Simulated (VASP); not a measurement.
Method: PBEsol GGA, VASP's PBE PAW potentials (set 64) (plane waves; VASP).

VASP input:

**KPOINTS**
```
kpoints
0
G
 11 11 11
```

**INCAR**
```
LWAVE  =  .False.
ISIF  =  3
ISMEAR  =  1
LMAXMIX  =  6
GGA  =  PS   ! PBEsol
IBRION  =  2   ! conjugate gradients
LCHARG  =  .False.
SIGMA  =  0.1   ! width (eV)
EDIFF  =  1E-6   ! SCF stop (eV)
NELM  =  100   ! most electronic steps
ALGO  =  Normal
LASPH  =  .True.   ! aspherical one-centre terms
PREC  =  Accurate
SYSTEM  =  NdN
ENCUT  =  520   ! plane-wave cut-off (eV)
NSW  =  60   ! most ionic steps
LREAL  =  .False.   ! projection in real space or not
EDIFFG  =  -0.01
```

POSCAR:
```
NdN
1.0
  0.0000000000   2.5539340789   2.5539340789
  2.5539340789   0.0000000000   2.5539340789
  2.5539340789   2.5539340789   0.0000000000
N Nd
1 1
direct
  0.0000000000   0.0000000000   0.0000000000
  0.5000000000   0.5000000000   0.5000000000
```

POTCAR, in this order: N Nd_3 (PBE.64 set). Program: vasp_std.

The run wrote:

**OSZICAR**
```
       N       E                     dE             d eps       ncg     rms          rms(c)
DAV:   1     0.919359647876E+02    0.91936E+02   -0.80787E+03  1344   0.129E+03
DAV:   2    -0.131625119054E+02   -0.10510E+03   -0.97862E+02  1580   0.277E+02
DAV:   3    -0.187981338245E+02   -0.56356E+01   -0.55839E+01  2024   0.628E+01
DAV:   4    -0.190012559983E+02   -0.20312E+00   -0.20303E+00  1720   0.959E+00
DAV:   5    -0.190038604434E+02   -0.26044E-02   -0.26044E-02  1848   0.101E+00    0.103E+01
DAV:   6    -0.170511660258E+02    0.19527E+01   -0.12247E+01  1644   0.268E+01    0.663E+00
DAV:   7    -0.167369538674E+02    0.31421E+00   -0.13562E+00  1592   0.895E+00    0.290E+00
DAV:   8    -0.166955204527E+02    0.41433E-01   -0.10199E-01  1768   0.314E+00    0.638E-01
DAV:   9    -0.166949957248E+02    0.52473E-03   -0.58740E-03  1928   0.610E-01    0.270E-01
DAV:  10    -0.166951943397E+02   -0.19861E-03   -0.53314E-04  1656   0.260E-01    0.211E-02
DAV:  11    -0.166951904707E+02    0.38691E-05   -0.40039E-05  1936   0.465E-02    0.815E-03
DAV:  12    -0.166951888107E+02    0.16599E-05   -0.34644E-06  1716   0.158E-02    0.132E-03
DAV:  13    -0.166951887292E+02    0.81552E-07   -0.18952E-07   828   0.461E-03
   1 F= -.16695189E+02 E0= -.16695207E+02  d E =-.166952E+02
```

### OUTCAR
```
------------------------ aborting loop because EDIFF is reached ----------------------------------------
  FORCE on cell =-STRESS in cart. coord.  units (eV):
  Direction    XX          YY          ZZ          XY          YZ          ZX
  --------------------------------------------------------------------------------------
  Total       -0.0175113     -0.0175113     -0.0175113     -0.0000000      0.0000000      0.0000000
  in kB       -0.8421099     -0.8421099     -0.8421099     -0.0000000      0.0000000      0.0000000
  external PRESSURE =      -0.8421099 kB  Pullay stress =       0.0000000 kB
  volume of cell :       33.32
      direct lattice vectors                 reciprocal lattice vectors
     0.000000000  2.553934079  2.553934079    -0.195776392  0.195776392  0.195776392
     2.553934079  0.000000000  2.553934079     0.195776392 -0.195776392  0.195776392
     2.553934079  2.553934079  0.000000000     0.195776392  0.195776392 -0.195776392
 POSITION                                       TOTAL-FORCE (eV/Angst)
 -----------------------------------------------------------------------------------
      0.00000      0.00000      0.00000        -0.000000     -0.000000      0.000000
      2.55393      2.55393      2.55393         0.000000      0.000000     -0.000000
 -----------------------------------------------------------------------------------
    total drift:                                0.000000      0.000000      0.000000
  FREE ENERGIE OF THE ION-ELECTRON SYSTEM (eV)
  ---------------------------------------------------
  free  energy   TOTEN  =       -16.6951887292 eV

  energy  without entropy=      -16.6952427884  energy(sigma->0) =      -16.69520675

 reached required accuracy - stopping structural energy minimisation
```
(Selected blocks of OUTCAR.)

OUTCAR:
```
 val. band max:        3.7531691469   @ k =   0.4545   0.4545   0.0000

 cond. band min:       3.8071053897   @ k =   0.0000   0.0000   0.0000


 Fermi energy:         3.7699609639

 k-point     1 :       0.0000    0.0000    0.0000
  band No.  band energies     occupation
      1     -32.3788      2.00000
      2     -12.9665      2.00000
      3     -12.9665      2.00000
      4     -12.9665      2.00000
      5      -8.5060      2.00000
      6       3.8071      0.41682
      7       3.8071      0.41682
      8       3.8071      0.41681
      9       6.5241      0.00000
     10       6.5241      0.00000
     11       6.5241      0.00000
     12       7.5521      0.00000

 k-point     2 :       0.0909    0.0000    0.0000
  band No.  band energies     occupation
      1     -32.3651      2.00000
      2     -13.1601      2.00000
      3     -12.9766      2.00000
      4     -12.9766      2.00000
      5      -8.3073      2.00000
      6       3.3172      2.00000
      7       3.5065      2.00124
      8       3.5065      2.00124
      9       6.5900      0.00000
     10       6.7351      0.00000
     11       6.7351      0.00000
     12       8.0358      0.00000

 k-point     3 :       0.1818    0.0000    0.0000
  band No.  band energies     occupation
      1     -32.3281      2.00000
      2     -13.6157      2.00000
      3     -13.0035      2.00000
      4     -13.0035      2.00000
      5      -7.8362      2.00000
      6       2.3381      2.00000
      7       2.8738      2.00000
      8       2.8738      2.00000
      9       6.7958      0.00000
     10       7.3100      0.00000
     11       7.3100      0.00000
     12       9.1063      0.00000

 k-point     4 :       0.2727    0.0000    0.0000
  band No.  band energies     occupation
      1     -32.2792      2.00000
      2     -14.1212      2.00000
      3     -13.0380      2.00000
      4     -13.0380      2.00000
      5      -7.3055      2.00000
      6       1.3650      2.00000
...
```

This run is metallic: the three bands at 3.8071 eV at Γ are partly filled. The printed "val. band max" and "cond. band min" only sort levels by occupation, and the space between them is no band gap.

The 4f electrons are frozen in the core of the lanthanide potential, so 4f levels, which can set the real gap, and their magnetism are missing.

The structure comes from a measured NdN entry (Fm-3m) of the Crystallography Open Database, whose conditions weren't checked. It was relaxed first. The start is the result of an earlier pass.
